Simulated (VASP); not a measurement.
Level of theory: r2SCAN meta-GGA, VASP's PBE PAW potentials (set 64) (plane waves; VASP).

VASP input:

INCAR:
```
NBANDS = 48
EDIFF = 1E-7
ENCUT = 400
SYSTEM = K2S
LOPTICS = .True.
ALGO = Normal   ! blocked Davidson
NEDOS = 1001   ! DOS grid
CSHIFT = 0.1
LMIXTAU = .True.
SIGMA = 0.01
PREC = Accurate
LCHARG = .False.
LWAVE = .False.
ISMEAR = 0   ! Gaussian
LREAL = .False.   ! projection in real space or not
LPEAD = .True.
LASPH = .True.   ! aspherical one-centre terms
METAGGA = R2SCAN
NELM = 100   ! most electronic steps
```

### POSCAR
```
K2S
1
    0.0000000000     3.7073803109     3.7073803109
    3.7073803109     0.0000000000     3.7073803109
    3.7073803109     3.7073803109     0.0000000000
K S
2 1
Direct
  0.2500000000   0.2500000000   0.2500000000
  0.7500000000   0.7500000000   0.7500000000
  0.0000000000   0.0000000000   0.0000000000
```

KPOINTS:
```
Regular mesh
0
Gamma
7 7 7
```

POTCAR, in this order: K_sv S (PBE.64 set). Program: vasp_std.

Output

File OSZICAR:
```
       N       E                     dE             d eps       ncg     rms          rms(c)
DAV:   1     0.150596790479E+03    0.15060E+03   -0.79901E+03  1928   0.362E+02
DAV:   2    -0.203419357729E+02   -0.17094E+03   -0.16110E+03  2272   0.151E+02
DAV:   3    -0.308166604532E+02   -0.10475E+02   -0.10293E+02  3528   0.269E+01
DAV:   4    -0.309391231604E+02   -0.12246E+00   -0.12243E+00  2520   0.271E+00
DAV:   5    -0.309405669422E+02   -0.14438E-02   -0.14438E-02  2680   0.262E-01    0.537E+00
DAV:   6    -0.252598763130E+02    0.56807E+01   -0.24771E+00  3160   0.632E+00    0.412E+00
DAV:   7    -0.232664794746E+02    0.19934E+01   -0.78386E-01  2720   0.286E+00    0.257E+00
DAV:   8    -0.255994183942E+02   -0.23329E+01   -0.36362E-01  2320   0.223E+00    0.173E+00
DAV:   9    -0.239346724089E+02    0.16647E+01   -0.32255E-01  2000   0.193E+00    0.530E-01
DAV:  10    -0.237937690827E+02    0.14090E+00   -0.13823E-01  2128   0.134E+00    0.836E-01
DAV:  11    -0.237861667664E+02    0.76023E-02   -0.14623E-02  2328   0.330E-01    0.138E+00
DAV:  12    -0.237247684518E+02    0.61398E-01   -0.67314E-02  1928   0.949E-01    0.101E+00
DAV:  13    -0.238000938457E+02   -0.75325E-01   -0.82443E-02  1952   0.762E-01    0.239E-01
DAV:  14    -0.238006592836E+02   -0.56544E-03   -0.55523E-03  2392   0.177E-01    0.160E-01
DAV:  15    -0.238106902824E+02   -0.10031E-01   -0.35938E-03  1976   0.224E-01    0.174E-01
DAV:  16    -0.238103469146E+02    0.34337E-03   -0.76962E-04  2112   0.788E-02    0.687E-02
DAV:  17    -0.238104391573E+02   -0.92243E-04   -0.35035E-04  2008   0.665E-02    0.434E-02
DAV:  18    -0.238106486473E+02   -0.20949E-03   -0.45784E-05  2176   0.238E-02    0.452E-02
DAV:  19    -0.238107194586E+02   -0.70811E-04   -0.26014E-05  2088   0.193E-02    0.628E-02
DAV:  20    -0.238107943010E+02   -0.74842E-04   -0.16818E-05  2064   0.154E-02    0.559E-02
DAV:  21    -0.238108127144E+02   -0.18413E-04   -0.50721E-06  2408   0.849E-03    0.547E-02
DAV:  22    -0.238108089048E+02    0.38096E-05   -0.86334E-07  2128   0.371E-03    0.558E-02
DAV:  23    -0.238108189819E+02   -0.10077E-04   -0.50400E-06  2016   0.812E-03    0.540E-02
DAV:  24    -0.238108193597E+02   -0.37783E-06   -0.43157E-07  2376   0.191E-03    0.548E-02
DAV:  25    -0.238108193737E+02   -0.13927E-07   -0.47936E-09  1720   0.191E-04
   1 F= -.23810819E+02 E0= -.23810819E+02  d E =-.248225E-36
 imaginary and real dielectric function
```

File OUTCAR:
```
------------------------ aborting loop because EDIFF is reached ----------------------------------------
  FORCE on cell =-STRESS in cart. coord.  units (eV):
  Direction    XX          YY          ZZ          XY          YZ          ZX
  --------------------------------------------------------------------------------------
  Total       -0.0043683     -0.0043683     -0.0043683      0.0000000      0.0000000     -0.0000000
  in kB       -0.0686743     -0.0686743     -0.0686743      0.0000000      0.0000000     -0.0000000
  external PRESSURE =      -0.0686743 kB  Pullay stress =       0.0000000 kB
  volume of cell :      101.91
      direct lattice vectors                 reciprocal lattice vectors
     0.000000000  3.707380311  3.707380311    -0.134866121  0.134866121  0.134866121
     3.707380311  0.000000000  3.707380311     0.134866121 -0.134866121  0.134866121
     3.707380311  3.707380311  0.000000000     0.134866121  0.134866121 -0.134866121
 POSITION                                       TOTAL-FORCE (eV/Angst)
 -----------------------------------------------------------------------------------
      1.85369      1.85369      1.85369        -0.000000     -0.000000      0.000000
      5.56107      5.56107      5.56107         0.000000      0.000000     -0.000000
      0.00000      0.00000      0.00000         0.000000     -0.000000      0.000000
 -----------------------------------------------------------------------------------
    total drift:                                0.000000      0.000000      0.000000
  FREE ENERGIE OF THE ION-ELECTRON SYSTEM (eV)
  ---------------------------------------------------
  free  energy   TOTEN  =       -23.8108193737 eV

  energy  without entropy=      -23.8108193737  energy(sigma->0) =      -23.81081937

 plasma frequency squared (from intraband transitions) (eV^2)
  --------------------------------------------------------------------------------------
       0.000       0.000       0.000
       0.000       0.000       0.000
       0.000       0.000       0.000

 plasma frequency squared (from interband transitions, int dw w eps(2)(w)) (eV^2)
  --------------------------------------------------------------------------------------
     262.535       0.000      -0.000       0.000      -0.000       0.000
      -0.000      -0.000     262.535       0.000       0.000       0.000
      -0.000      -0.000       0.000      -0.000     262.535       0.000
```
(Selected blocks of OUTCAR.)

### OUTCAR
```
 val. band max:       -0.6268227089   @ k =  -0.4286   0.4286   0.0000

 cond. band min:       2.1270594542   @ k =   0.0000   0.0000   0.0000


 Fermi energy:        -0.5397846079

 k-point     1 :       0.0000    0.0000    0.0000
  band No.  band energies     occupation
      1     -31.0859      2.00000
      2     -31.0073      2.00000
      3     -13.9027      2.00000
      4     -13.9027      2.00000
      5     -13.9027      2.00000
      6     -13.6742      2.00000
      7     -13.6742      2.00000
      8     -13.6742      2.00000
      9     -10.6639      2.00000
     10      -0.8134      2.00000
     11      -0.8134      2.00000
     12      -0.8134      2.00000
     13       2.1271      0.00000
     14       5.3284      0.00000
     15       5.3284      0.00000
     16       7.3650      0.00000
     17       7.3650      0.00000
     18       7.3650      0.00000
     19       8.4450      0.00000
     20       8.4451      0.00000
     21       8.4451      0.00000
     22      10.2120      0.00000
     23      10.2120      0.00000
     24      10.2120      0.00000
     25      11.4792      0.00000
     26      11.4792      0.00000
     27      11.4916      0.00000
     28      13.6712      0.00000
     29      13.6712      0.00000
     30      13.9330      0.00000
     31      13.9330      0.00000
     32      13.9330      0.00000
     33      14.9638      0.00000
     34      18.9484      0.00000
     35      18.9484      0.00000
     36      18.9484      0.00000
     37      19.2361      0.00000
     38      19.2361      0.00000
     39      19.2361      0.00000
     40      19.2396      0.00000
     41      19.2396      0.00000
     42      19.2396      0.00000
     43      23.1206      0.00000
     44      23.1206      0.00000
     45      23.7144      0.00000
     46      25.8490      0.00000
     47      25.8490      0.00000
     48      26.6709      0.00000

 k-point     2 :       0.1429    0.0000    0.0000
  band No.  band energies     occupation
...
```

The dielectric response may not be converged in the k-mesh; for small gaps it tends to come out too large.

The compound is K2S in the antifluorite structure. It was relaxed first.
